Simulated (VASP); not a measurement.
Method: AM05 GGA, VASP's PBE PAW potentials (set 64) (plane waves; VASP).

VASP ran on this input.

KPOINTS:
```
Automatic
0
G
  5 5 7
```

INCAR:
```
ALGO=Normal
EDIFF=1E-7
ENCUT=520
GGA=AM
ISIF=2
ISMEAR=-5
LASPH=.TRUE.
LCHARG=.TRUE.
LEFG=.TRUE.
LMAXMIX=4
LORBIT=11
LREAL=.FALSE.
LWAVE=.FALSE.
NEDOS=601
NELM=100
PREC=Accurate
SYSTEM=PbO2
```

File POSCAR:
```
PbO2
1
    5.0087742627    -0.0000000000     0.0000000000
   -0.0000000000     5.0087742627     0.0000000000
    0.0000000000     0.0000000000     3.4114981898
Pb O
2 4
Direct
  0.0000000000   0.0000000000   0.0000000000
  0.5000000000   0.5000000000   0.5000000000
  0.3077263562   0.3077263562   0.0000000000
  0.8077263562   0.1922736438   0.5000000000
  0.1922736438   0.8077263562   0.5000000000
  0.6922736438   0.6922736438   1.0000000000
```

POTCAR, in this order: Pb_d O (PBE.64 set). Program: vasp_std.

The resulting files:

File OSZICAR:
```
       N       E                     dE             d eps       ncg     rms          rms(c)
DAV:   1     0.685472003678E+03    0.68547E+03   -0.26577E+04  1496   0.205E+03
DAV:   2     0.569767513566E+02   -0.62850E+03   -0.60787E+03  1628   0.549E+02
DAV:   3    -0.338861866611E+02   -0.90863E+02   -0.89077E+02  1931   0.230E+02
DAV:   4    -0.374918683519E+02   -0.36057E+01   -0.35923E+01  1768   0.494E+01
DAV:   5    -0.376499348625E+02   -0.15807E+00   -0.15802E+00  2019   0.972E+00    0.128E+01
DAV:   6    -0.328076840374E+02    0.48423E+01   -0.21445E+01  2324   0.532E+01    0.445E+00
DAV:   7    -0.328070901997E+02    0.59384E-03   -0.15186E+00  1615   0.967E+00    0.271E+00
DAV:   8    -0.327933031688E+02    0.13787E-01   -0.46922E-01  2319   0.668E+00    0.115E+00
DAV:   9    -0.327655838243E+02    0.27719E-01   -0.11753E-01  2391   0.434E+00    0.127E-01
DAV:  10    -0.327673409727E+02   -0.17571E-02   -0.10921E-02  1607   0.604E-01    0.115E-01
DAV:  11    -0.327672914343E+02    0.49538E-04   -0.34763E-04  2346   0.189E-01    0.463E-02
DAV:  12    -0.327672779469E+02    0.13487E-04   -0.76303E-05  2246   0.659E-02    0.136E-02
DAV:  13    -0.327672768564E+02    0.10905E-05   -0.17648E-05  2396   0.422E-02    0.361E-03
DAV:  14    -0.327672774095E+02   -0.55310E-06   -0.14764E-06  1827   0.909E-03    0.165E-03
DAV:  15    -0.327672776246E+02   -0.21509E-06   -0.66960E-08  1227   0.231E-03    0.729E-04
DAV:  16    -0.327672776912E+02   -0.66622E-07   -0.64922E-08  1073   0.263E-03
   1 F= -.32767278E+02 E0= -.32767278E+02  d E =0.000000E+00
```

OUTCAR:
```
------------------------ aborting loop because EDIFF is reached ----------------------------------------
  FORCE on cell =-STRESS in cart. coord.  units (eV):
  Direction    XX          YY          ZZ          XY          YZ          ZX
  --------------------------------------------------------------------------------------
  Total        0.0675266      0.0675266     -0.1086483     -0.0000000      0.0000000      0.0000000
  in kB        1.2640880      1.2640880     -2.0338808     -0.0000000      0.0000000      0.0000000
  external PRESSURE =       0.1647651 kB  Pullay stress =       0.0000000 kB
  volume of cell :       85.59
      direct lattice vectors                 reciprocal lattice vectors
     5.008774263  0.000000000  0.000000000     0.199649644  0.000000000  0.000000000
     0.000000000  5.008774263  0.000000000     0.000000000  0.199649644  0.000000000
     0.000000000  0.000000000  3.411498190     0.000000000  0.000000000  0.293126346
 POSITION                                       TOTAL-FORCE (eV/Angst)
 -----------------------------------------------------------------------------------
      0.00000      0.00000      0.00000        -0.000000      0.000000      0.000000
      2.50439      2.50439      1.70575        -0.000000      0.000000      0.000000
      1.54133      1.54133      0.00000         0.007756      0.007756      0.000000
      4.04572      0.96306      1.70575         0.007756     -0.007756      0.000000
      0.96306      4.04572      1.70575        -0.007756      0.007756      0.000000
      3.46744      3.46744      0.00000        -0.007756     -0.007756      0.000000
 -----------------------------------------------------------------------------------
    total drift:                               -0.000000      0.000000     -0.000000
  FREE ENERGIE OF THE ION-ELECTRON SYSTEM (eV)
  ---------------------------------------------------
  free  energy   TOTEN  =       -32.7672776912 eV

  energy  without entropy=      -32.7672776912  energy(sigma->0) =      -32.76727769

 total charge

# of ion       s       p       d       tot
------------------------------------------
    1        1.040   0.781  10.029  11.850
    2        1.040   0.781  10.029  11.850
    3        1.576   3.373   0.000   4.949
    4        1.576   3.373   0.000   4.949
    5        1.576   3.373   0.000   4.949
    6        1.576   3.373   0.000   4.949
--------------------------------------------------
tot          8.382  15.056  20.059  43.497

 Electric field gradients after diagonalization (V/A^2)
 (convention: |V_zz| > |V_xx| > |V_yy|)
----------------------------------------------------------------------
 ion       V_xx      V_yy      V_zz     asymmetry (V_yy - V_xx)/ V_zz
----------------------------------------------------------------------
   1     121.083     3.389  -124.473       0.946
   2     121.083     3.389  -124.473       0.946
   3      76.738    54.301  -131.039       0.171
   4      76.738    54.301  -131.039       0.171
   5      76.738    54.301  -131.039       0.171
   6      76.738    54.301  -131.039       0.171
```
(Selected blocks of OUTCAR.)

File OUTCAR:
```
 val. band max:        4.0291411816   @ k =   0.0000   0.0000   0.1429

 cond. band min:       4.1578402921   @ k =   0.0000   0.0000   0.0000


 Fermi energy:         4.0469801455

 k-point     1 :       0.0000    0.0000    0.0000
  band No.  band energies     occupation
      1     -14.0756      2.00000
      2     -13.9963      2.00000
      3     -12.2887      2.00000
      4     -12.2887      2.00000
      5     -11.4766      2.00000
      6     -11.2916      2.00000
      7     -11.2560      2.00000
      8     -11.2560      2.00000
      9     -11.0838      2.00000
     10     -10.9775      2.00000
     11     -10.9418      2.00000
     12     -10.9085      2.00000
     13     -10.9085      2.00000
     14      -8.8054      2.00000
     15      -4.0420      2.00000
     16       0.7086      2.00000
     17       0.7624      2.00000
     18       0.7624      2.00000
     19       2.0150      2.00000
     20       2.0377      2.00000
     21       2.2699      2.00000
     22       3.3875      2.00000
     23       3.4401      2.00000
     24       3.4401      2.00000
     25       3.4722      2.00000
     26       3.4722      2.00000
     27       4.1578      0.00000
     28       8.1899      0.00000
     29       9.8727      0.00000
     30       9.8727      0.00000
     31      13.7068      0.00000

 k-point     2 :       0.2000    0.0000    0.0000
  band No.  band energies     occupation
      1     -13.9761      2.00000
      2     -13.9313      2.00000
      3     -12.6423      2.00000
      4     -12.5071      2.00000
      5     -11.2512      2.00000
      6     -11.2509      2.00000
      7     -11.2289      2.00000
      8     -11.1555      2.00000
      9     -11.0670      2.00000
     10     -10.9532      2.00000
     11     -10.9149      2.00000
     12     -10.9145      2.00000
     13     -10.8319      2.00000
     14      -8.9597      2.00000
     15      -3.7934      2.00000
     16      -0.3237      2.00000
     17       0.8468      2.00000
...
```

Unless said otherwise, spin-orbit coupling is left out, though it shifts the bands of the heavy elements here.

The compound is PbO2 in the rutile structure. It was relaxed first. The band edges above are only the extremes on the 5 × 5 × 7 mesh, which misses the true ones: the gap of 0.13 eV between them is too wide, and a denser mesh can narrow or close it.
